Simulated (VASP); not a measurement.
Computed with PW91 GGA, VASP's PBE PAW potentials (set 64) (plane waves; VASP 6.6.1).

Input for VASP

KPOINTS:
```
k-points along high-symmetry lines
15
Line-mode
Reciprocal
  0.000000   0.000000   0.000000 ! GAMMA
  0.000000   0.500000   0.000000 ! X

  0.000000   0.500000   0.000000 ! X
  0.500000   0.500000   0.000000 ! M

  0.500000   0.500000   0.000000 ! M
  0.000000   0.000000   0.000000 ! GAMMA

  0.000000   0.000000   0.000000 ! GAMMA
  0.500000   0.500000   0.500000 ! R

  0.500000   0.500000   0.500000 ! R
  0.000000   0.500000   0.000000 ! X

  0.500000   0.500000   0.500000 ! R
  0.500000   0.500000   0.000000 ! M
```

POSCAR:
```
CoAl
1
    2.8512241332     0.0000000000     0.0000000000
   -0.0000000000     2.8512241332     0.0000000000
   -0.0000000000    -0.0000000000     2.8512241332
Al Co
1 1
Direct
  0.5000000000   0.5000000000   0.5000000000
  0.0000000000   0.0000000000   0.0000000000
```

INCAR:
```
# general
SYSTEM   =  CoAl
PREC     =  Accurate
ENCUT    =  520
LREAL    =  .FALSE.
LASPH    =  .TRUE.
ICHARG   =  11

# electronic loop
EDIFF    =  1E-7
NELM     =  100
ALGO     =  Normal
LMAXMIX  =  4

# smearing
ISMEAR   =  0
SIGMA    =  0.05

# functional
GGA      =  91

# output
LWAVE    =  .FALSE.
LCHARG   =  .FALSE.
LORBIT   =  11
```

POTCAR, in this order: Al Co (PBE.64 set). Program: vasp_std. Read from the step before: CHGCAR.

Output

**OUTCAR**
```
 ion  position               nearest neighbor table
   1  0.500  0.500  0.500-   2 2.47   2 2.47   2 2.47   2 2.47   2 2.47   2 2.47   2 2.47   2 2.47
  LATTYP: Found a simple cubic cell.
 ALAT       =     2.8512241332
 Subroutine PRICEL returns:
 Original cell was already a primitive cell.
 Subroutine GETGRP returns: Found 48 space group operations
The static configuration has the point symmetry O_h .
The dynamic configuration has the point symmetry O_h .
 Subroutine INISYM returns: Found 48 space group operations
   k-points           NKPTS =     90   k-points in BZ     NKDIM =     90   number of bands    NBANDS=     10
   number of dos      NEDOS =    301   number of ions     NIONS =      2
   total plane-waves  NPLWV =  13824
   dimension x,y,z NGX =    24 NGY =   24 NGZ =   24
   dimension x,y,z NGXF=    48 NGYF=   48 NGZF=   48
   ions per type =               1   1
   PREC   = accura    normal or accurate (medium, high low for compatibility)
   ISTART =      0    job   : 0-new  1-cont  2-samecut
   ICHARG =     11    charge: 1-file 2-atom 10-const
   ISPIN  =      1    spin polarized calculation?
   LNONCOLLINEAR =      F non collinear calculations
   LSORBIT =      F    spin-orbit coupling
   INIWAV =      1    electr: 0-lowe 1-rand  2-diag
   ENCUT  =  520.0 eV  38.22 Ry    6.18 a.u.   5.30  5.30  5.30*2*pi/ulx,y,z
   NELM   =    100;   NELMIN=  2; NELMDL= -5     # of ELM steps
   EDIFF  = 0.1E-06   stopping-criterion for ELM
   LREAL  =      F    real-space projection
   NLSPLINE    = F    spline interpolate recip. space projectors
   LMAXMIX     =    4 max onsite mixed and CHGCAR
   VOSKOWN=      0    Vosko Wilk Nusair interpolation
   EDIFFG = 0.1E-05   stopping-criterion for IOM
   NSW    =      0    number of steps for IOM
   NBLOCK =      1;   KBLOCK =      1    inner block; outer block
   IBRION =     -1    ionic relax: 0-MD 1-quasi-New 2-CG
   NFREE  =      0    steps in history (QN), initial steepest desc. (CG)
   ISIF   =      2    stress and relaxation
   ISYM   =      2    0-nonsym 1-usesym 2-fastsym
   TEIN   =    0.0    initial temperature
   TEBEG  =    0.0;   TEEND  =   0.0 temperature during run
   SMASS  =  -3.00    Nose mass-parameter (am)
...
```

### OSZICAR
```
       N       E                     dE             d eps       ncg     rms          rms(c)
DAV:   1     0.386948784774E+02    0.38695E+02   -0.55477E+03  1816   0.128E+03
DAV:   2    -0.968836826559E+01   -0.48383E+02   -0.45022E+02  1820   0.194E+02
DAV:   3    -0.108758411135E+02   -0.11875E+01   -0.11809E+01  2246   0.401E+01
DAV:   4    -0.108934684421E+02   -0.17627E-01   -0.17622E-01  2210   0.414E+00
DAV:   5    -0.108940901072E+02   -0.62167E-03   -0.62163E-03  2240   0.748E-01
DAV:   6    -0.108941184862E+02   -0.28379E-04   -0.28379E-04  2510   0.127E-01
DAV:   7    -0.108941186705E+02   -0.18425E-06   -0.18458E-06  2204   0.106E-02
DAV:   8    -0.108941186799E+02   -0.94711E-08   -0.76050E-08  1742   0.146E-03
   1 F= -.10894119E+02 E0= -.10893508E+02  d E =-.122065E-02
```

OUTCAR:
```
 val. band max:       10.6016924681   @ k =   0.2857   0.5000   0.0000

 cond. band min:      10.6340880882   @ k =   0.2500   0.5000   0.0000



 k-point     1 :       0.0000    0.0000    0.0000
  band No.  band energies     occupation
      1      -0.5121      2.00000
      2       7.5708      2.00000
      3       7.5708      2.00000
      4       9.6655      2.00000
      5       9.6655      2.00000
      6       9.6655      2.00000
      7      16.4900      0.00000
      8      16.4900      0.00000
      9      16.4900      0.00000
     10      19.2849      0.00000

 k-point     2 :       0.0000    0.0357    0.0000
  band No.  band energies     occupation
      1      -0.4880      2.00000
      2       7.5690      2.00000
      3       7.5776      2.00000
      4       9.6522      2.00000
      5       9.6522      2.00000
      6       9.6669      2.00000
      7      16.2097      0.00000
      8      16.5241      0.00000
      9      16.5241      0.00000
     10      19.2818      0.00000

 k-point     3 :       0.0000    0.0714    0.0000
  band No.  band energies     occupation
      1      -0.4155      2.00000
      2       7.5618      2.00000
      3       7.5975      2.00000
      4       9.6136      2.00000
      5       9.6136      2.00000
      6       9.6709      2.00000
      7      15.5717      0.00000
      8      16.6250      0.00000
      9      16.6250      0.00000
     10      19.2725      0.00000

 k-point     4 :       0.0000    0.1071    0.0000
  band No.  band energies     occupation
      1      -0.2952      2.00000
      2       7.5440      2.00000
      3       7.6299      2.00000
      4       9.5528      2.00000
      5       9.5528      2.00000
      6       9.6775      2.00000
      7      14.8129      0.00000
      8      16.7899      0.00000
      9      16.7899      0.00000
     10      19.2570      0.00000

 k-point     5 :       0.0000    0.1429    0.0000
  band No.  band energies     occupation
...
```

The density is held fixed in this step, so its total energy and stress have no physical meaning. CoAl is a metal here: the small distance between "val. band max" and "cond. band min" comes from the spacing of the k-points on the path and is no band gap.

The compound is CoAl in the CsCl type structure. It was relaxed first. The run is not spin-polarised, so no magnetic state was tried.
